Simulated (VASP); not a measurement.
# CdH2 (Fm-3m) in VASP: single point with LDA

Aim: the single point of CdH2 with LDA.

Everything below comes from runs of VASP 6.6.1. Logs are shortened: lines on timing, memory, paths and dates and some standing lists are left out, and cuts for length are marked.

## 1. The cell of the first run

Symmetry: Fm-3m, No. 225, cubic system. The conventional cell has a = 5.590 Å, b = 5.590 Å, c = 5.590 Å, α = 90.00°, β = 90.00°, γ = 90.00°. Within 3.2 Å of Cd (site symmetry m-3m) lie 8 H at 2.42 Å. H (site symmetry -43m) has 4 Cd at 2.42 Å and 6 H at 2.79 Å within 3.2 Å.

## 2. Single point, LDA

The input, INCAR:

```
SYSTEM = CdH2
ALGO     = Normal         ! electronic algorithm
EDIFF    = 1E-7           ! SCF threshold, eV
ENCUT    = 520            ! plane-wave cutoff, eV
ISIF     = 2              ! what is computed and relaxed
ISMEAR   = 0              ! smearing method
LASPH    = .True.         ! aspherical terms in the spheres
LCHARG   = .False.        ! write CHGCAR
LREAL    = .False.        ! projectors in reciprocal space
LWAVE    = .False.        ! write WAVECAR
NBANDS   = 14             ! bands
NELM     = 100            ! most SCF steps
PREC     = Accurate       ! precision mode
SIGMA    = 0.1            ! smearing width, eV
```

The input, KPOINTS:

```
k-points
0
Gamma
  6 6 6
  0 0 0
```

The input, POSCAR:

```
CdH2
1.0
    0.0000000000      2.7949500000      2.7949500000
    2.7949500000      0.0000000000      2.7949500000
    2.7949500000      2.7949500000      0.0000000000
Cd H
1 2
Direct
    0.0000000000      0.0000000000      0.0000000000
    0.2500000000      0.2500000000      0.2500000000
    0.7500000000      0.7500000000      0.7500000000
```

Potentials or basis: VASP PAW LDA potentials, release 64 (Cd, H).

The run is started by

```bash
cat potpaw_LDA.64/Cd/POTCAR potpaw_LDA.64/H/POTCAR > POTCAR
mpirun -np 1 vasp_std > vasp.out
```

OUTCAR:

```text
SYSTEM = CdH2
   EDIFF = 1E-7
   ENCUT = 520
   ISIF = 2
   ISMEAR = 0
   LASPH = .True.
   LREAL = .False.
   NELM = 100
   PREC = Accurate

 ion  position               nearest neighbor table
   1  0.000  0.000  0.000-
   2  0.250  0.250  0.250-
   3  0.750  0.750  0.750-

  LATTYP: Found a face centered cubic cell.
 ALAT       =     5.5899000000

  Lattice vectors:

 A1 = (   0.0000000000,   2.7949500000,   2.7949500000)
 A2 = (   2.7949500000,   0.0000000000,   2.7949500000)
 A3 = (   2.7949500000,   2.7949500000,   0.0000000000)

Analysis of symmetry for initial positions (statically):
=====================================================================
 Subroutine PRICEL returns:
 Original cell was already a primitive cell.

 Routine SETGRP: Setting up the symmetry group for a
 face centered cubic supercell.

 Subroutine GETGRP returns: Found 48 space group operations
[... 9 lines left out ...]

 Routine SETGRP: Setting up the symmetry group for a
 face centered cubic supercell.

 Subroutine GETGRP returns: Found 48 space group operations
[... 11 lines left out ...]
                                     Primitive cell

  volume of cell :      43.6669

  direct lattice vectors                    reciprocal lattice vectors
     0.000000000  2.794950000  2.794950000    -0.178894077  0.178894077  0.178894077
     2.794950000  0.000000000  2.794950000     0.178894077 -0.178894077  0.178894077
     2.794950000  2.794950000  0.000000000     0.178894077  0.178894077 -0.178894077

  length of vectors
     3.952656196  3.952656196  3.952656196     0.309853630  0.309853630  0.309853630

  position of ions in fractional coordinates (direct lattice)
     0.000000000  0.000000000  0.000000000
     0.250000000  0.250000000  0.250000000
     0.750000000  0.750000000  0.750000000

  ion indices of the primitive-cell ions
   primitive index   ion index
                 1           1
                 2           2
                 3           3

----------------------------------------------------------------------------------------

 KPOINTS: k-points

Automatic generation of k-mesh.
 Grid dimensions read from file:
 generate k-points for:    6    6    6

 Generating k-lattice:

  Cartesian coordinates                     Fractional coordinates (reciprocal lattice)
    -0.029815679  0.029815679  0.029815679     0.166666667  0.000000000  0.000000000
     0.029815679 -0.029815679  0.029815679     0.000000000  0.166666667  0.000000000
     0.029815679  0.029815679 -0.029815679     0.000000000  0.000000000  0.166666667

  Length of vectors
     0.051642272  0.051642272  0.051642272

  Shift w.r.t. Gamma in fractional coordinates (k-lattice)
     0.000000000  0.000000000  0.000000000

 Subroutine IBZKPT returns following result:
 ===========================================

 Found     16 irreducible k-points:

 Following reciprocal coordinates:
            Coordinates               Weight
  0.000000  0.000000  0.000000      1.000000
  0.166667  0.000000  0.000000      8.000000
  0.333333  0.000000  0.000000      8.000000
  0.500000  0.000000  0.000000      4.000000
  0.166667  0.166667  0.000000      6.000000
  0.333333  0.166667  0.000000     24.000000
[... 8 lines left out ...]
 -0.333333  0.333333  0.166667     24.000000
 -0.333333  0.500000  0.166667     12.000000
   k-points           NKPTS =     16   k-points in BZ     NKDIM =     16   number of bands    NBANDS=     14
   number of dos      NEDOS =    301   number of ions     NIONS =      3
   total plane-waves  NPLWV =  27000
   dimension x,y,z NGX =    30 NGY =   30 NGZ =   30
   dimension x,y,z NGXF=    60 NGYF=   60 NGZF=   60
   ions per type =               1   2
   NGX,Y,Z   is equivalent  to a cutoff of  12.62, 12.62, 12.62 a.u.
   NGXF,Y,Z  is equivalent  to a cutoff of  25.24, 25.24, 25.24 a.u.
 SYSTEM =  CdH2
   PREC   = accura    normal or accurate (medium, high low for compatibility)
   ISTART =      0    job   : 0-new  1-cont  2-samecut
   ICHARG =      2    charge: 1-file 2-atom 10-const
   ISPIN  =      1    spin polarized calculation?
   LNONCOLLINEAR =      F non collinear calculations
   LSORBIT =      F    spin-orbit coupling
   LASPH  =      T    aspherical Exc in radial PAW
   ENCUT  =  520.0 eV  38.22 Ry    6.18 a.u.   7.35  7.35  7.35*2*pi/ulx,y,z
   NELM   =    100;   NELMIN=  2; NELMDL= -5     # of ELM steps
   EDIFF  = 0.1E-06   stopping-criterion for ELM
   LREAL  =      F    real-space projection
   EDIFFG = 0.1E-05   stopping-criterion for IOM
   NSW    =      0    number of steps for IOM
   IBRION =     -1    ionic relax: 0-MD 1-quasi-New 2-CG
   NFREE  =      0    steps in history (QN), initial steepest desc. (CG)
   ISIF   =      2    stress and relaxation
   ISYM   =      2    0-nonsym 1-usesym 2-fastsym
   POTIM  = 0.5000    time-step for ionic-motion
   TEBEG  =    0.0;   TEEND  =   0.0 temperature during run
   PSTRESS=    0.0 pullay stress
   NELECT =      14.0000    total number of electrons
   NUPDOWN=      -1.0000    fix difference up-down
   EMIN   =  10.00;   EMAX   =-10.00  energy-range for DOS
   EFERMI =   0.00;   METHOD = LEGACY
   ISMEAR =     0;   SIGMA  =   0.10  broadening in eV -4-tet -1-fermi 0-gaus
   EFERMI_NEDOS =   21; number of points for ismear=-14 and -15
   IALGO  =     38    algorithm
   IMIX   =      4    mixing-type and parameters
     AMIX     =   0.40;   BMIX     =  1.00
     AMIX_MAG =   1.60;   BMIX_MAG =  1.00
  volume/ion in A,a.u.               =      14.56        98.23
  Fermi-wavevector in a.u.,A,eV,Ry     =   1.120470  2.117381 17.081468  1.255452
  Thomas-Fermi vector in A             =   2.257116
   LORBIT       =      0    0 simple, 1 ext, 2 COOP (PROOUT), +10 PAW based schemes
   GGA     = CA    functional components
   LHFCALC =     F    Hartree Fock is set to
   AEXX    =    0.0000 exact exchange contribution
   IVDW    =     0    specifies the selected vdW correction
   LEPSILON=     F    determine dielectric tensor
   LRPA    =     F    only Hartree local field effects (RPA)
 non-spin polarized calculation
 Gauss-broadening in eV      SIGMA  =   0.10
  energy-cutoff  :      520.00
  volume of cell :       43.67
 maximum number of plane-waves:      1243
 NGX is ok and might be reduce to    30
   NGX = 15   NGY = 15   NGZ = 15

 number of electron      13.9999996 magnetization

 Free energy of the ion-electron system (eV)
  ---------------------------------------------------
  ext. energy  EPLUGINS =         0.00000000
  ---------------------------------------------------
  free energy    TOTEN  =        -6.26456460 eV

  energy without entropy =       -6.25718831  energy(sigma->0) =       -6.26087646

 E-fermi :  -0.4845     XC(G=0):  -9.1462

 val. band max:       -0.5354134990   @ k =   0.5000   0.5000   0.0000
 cond. band min:      -0.4222546453   @ k =   0.5000   0.3333   0.0000
 fundamental gap:      0.1131588537
 Fermi energy:        -0.4844983794

 k-point     1 :       0.0000    0.0000    0.0000
  band No.  band energies     occupation
      1      -8.7260      2.00000
      2      -8.7260      2.00000
      3      -8.7260      2.00000
      4      -8.5949      2.00000
      5      -8.5949      2.00000
      6      -7.9068      2.00000
      7       0.1476      0.00000
      8       7.4860      0.00000
      9       7.9616      0.00000
     10       7.9616      0.00000
     11       7.9616      0.00000
     12      10.0745      0.00000
     13      10.0745      0.00000
     14      10.0745      0.00000

 k-point     2 :       0.1667    0.0000    0.0000
  band No.  band energies     occupation
      1      -8.7802      2.00000
      2      -8.7034      2.00000
      3      -8.7034      2.00000
      4      -8.5940      2.00000
      5      -8.5940      2.00000
      6      -7.5001      2.00000
      7      -0.1410      0.00000
      8       4.8709      0.00000
      9       7.1548      0.00000
     10       7.2318      0.00000
     11       7.2318      0.00000
     12      10.9884      0.00000
     13      10.9884      0.00000
     14      11.7230      0.00000

 k-point     3 :       0.3333    0.0000    0.0000
  band No.  band energies     occupation
      1      -8.9138      2.00000
      2      -8.6936      2.00000
      3      -8.6936      2.00000
      4      -8.5552      2.00000
      5      -8.5552      2.00000
      6      -6.2439      2.00000
      7      -1.7736      2.00000
      8       3.3892      0.00000
      9       5.8485      0.00000
     10       6.4488      0.00000
     11       6.4488      0.00000
     12      10.1520      0.00000
     13      10.1520      0.00000
     14      13.2943      0.00000

 k-point     4 :       0.5000    0.0000    0.0000
  band No.  band energies     occupation
      1      -8.9826      2.00000
      2      -8.7011      2.00000
      3      -8.7011      2.00000
      4      -8.5226      2.00000
      5      -8.5226      2.00000
      6      -4.3312      2.00000
      7      -4.1017      2.00000
      8       3.3038      0.00000
      9       5.2455      0.00000
     10       6.1677      0.00000
     11       6.1677      0.00000
     12       9.6695      0.00000
     13       9.6695      0.00000
     14      15.0438      0.00000

 k-point     5 :       0.1667    0.1667    0.0000
  band No.  band energies     occupation
      1      -8.8076      2.00000
      2      -8.6761      2.00000
      3      -8.6761      2.00000
      4      -8.6299      2.00000
      5      -8.5755      2.00000
      6      -7.3833      2.00000
      7      -0.0610      0.00000
      8       4.6984      0.00000
      9       5.8908      0.00000
     10       5.8908      0.00000
     11       7.9921      0.00000
[... 140 lines left out ...]
 k-point    14 :       0.5000    0.3333    0.1667
  band No.  band energies     occupation
      1      -8.8927      2.00000
      2      -8.7198      2.00000
      3      -8.6672      2.00000
      4      -8.5743      2.00000
      5      -8.5562      2.00000
      6      -5.2474      2.00000
      7      -1.5725      2.00000
      8       0.5993      0.00000
      9       3.3403      0.00000
     10       5.8617      0.00000
     11       7.9440      0.00000
     12       9.8514      0.00000
     13      13.5012      0.00000
     14      14.1319      0.00000

 k-point    15 :      -0.3333    0.3333    0.1667
  band No.  band energies     occupation
      1      -8.8559      2.00000
      2      -8.7845      2.00000
      3      -8.6625      2.00000
      4      -8.5915      2.00000
      5      -8.5321      2.00000
      6      -3.5221      2.00000
      7      -3.2386      2.00000
      8      -0.1086      0.00000
      9       2.7060      0.00000
     10       6.7623      0.00000
     11       7.1559      0.00000
     12      11.3345      0.00000
     13      12.4748      0.00000
     14      14.5399      0.00000

 k-point    16 :      -0.3333    0.5000    0.1667
  band No.  band energies     occupation
      1      -8.9413      2.00000
      2      -8.7145      2.00000
      3      -8.6808      2.00000
      4      -8.5525      2.00000
      5      -8.5135      2.00000
      6      -3.6178      2.00000
      7      -1.9451      2.00000
      8      -1.3655      2.00000
      9       2.2269      0.00000
     10       5.5307      0.00000
     11       8.8990      0.00000
     12       9.1699      0.00000
     13      13.9273      0.00000
     14      16.2004      0.00000

------------------------ aborting loop because EDIFF is reached ----------------------------------------

  FORCE on cell =-STRESS in cart. coord.  units (eV):
  Direction    XX          YY          ZZ          XY          YZ          ZX
  --------------------------------------------------------------------------------------
  -------------------------------------------------------------------------------------
  Total       -3.3479074     -3.3479074     -3.3479074      0.0000000      0.0000000     -0.0000000
  in kB     -122.8377635   -122.8377635   -122.8377635      0.0000000      0.0000000     -0.0000000
  external PRESSURE =    -122.8377635 kB  Pullay stress =       0.0000000 kB

 VOLUME and BASIS-vectors are now :
 -----------------------------------------------------------------------------
  energy-cutoff  :      520.00
  volume of cell :       43.67
      direct lattice vectors                 reciprocal lattice vectors
     0.000000000  2.794950000  2.794950000    -0.178894077  0.178894077  0.178894077
     2.794950000  0.000000000  2.794950000     0.178894077 -0.178894077  0.178894077
     2.794950000  2.794950000  0.000000000     0.178894077  0.178894077 -0.178894077

 POSITION                                       TOTAL-FORCE (eV/Angst)
 -----------------------------------------------------------------------------------
      0.00000      0.00000      0.00000         0.000000      0.000000      0.000000
      1.39748      1.39748      1.39748         0.000000     -0.000000     -0.000000
      4.19243      4.19243      4.19243        -0.000000      0.000000      0.000000
 -----------------------------------------------------------------------------------
    total drift:                                0.000000     -0.000000     -0.000000

  FREE ENERGIE OF THE ION-ELECTRON SYSTEM (eV)
  ---------------------------------------------------
  free  energy   TOTEN  =        -6.2645646049 eV

  energy  without entropy=       -6.2571883084  energy(sigma->0) =       -6.26087646
```

It used 11 s of CPU time on 1 thread of AMD EPYC 7R13 Processor (Zen 3), with other jobs on the host.

What came out:

| Property | Result |
| --- | --- |
| Free energy | -6.2646 eV |
| Pressure | -12.3 GPa |
| Band gap on the k mesh | zero (bands 7 and 8 overlap by 1.51 eV) |

Levels at points of the mesh, in eV from the Fermi level:
```tsv
k point	band 4	band 5	band 6	band 7	band 8	band 9	band 10	band 11
(0.00, 0.00, 0.00)	-8.11	-8.11	-7.42	0.63	7.97	8.45	8.45	8.45
(0.50, 0.00, 0.00)	-8.04	-8.04	-3.85	-3.62	3.79	5.73	6.65	6.65
(0.50, 0.50, 0.00)	-8.03	-8.03	-3.81	-1.03	-0.05	3.86	3.86	6.82
```

Caveat: the cell stands under tension.
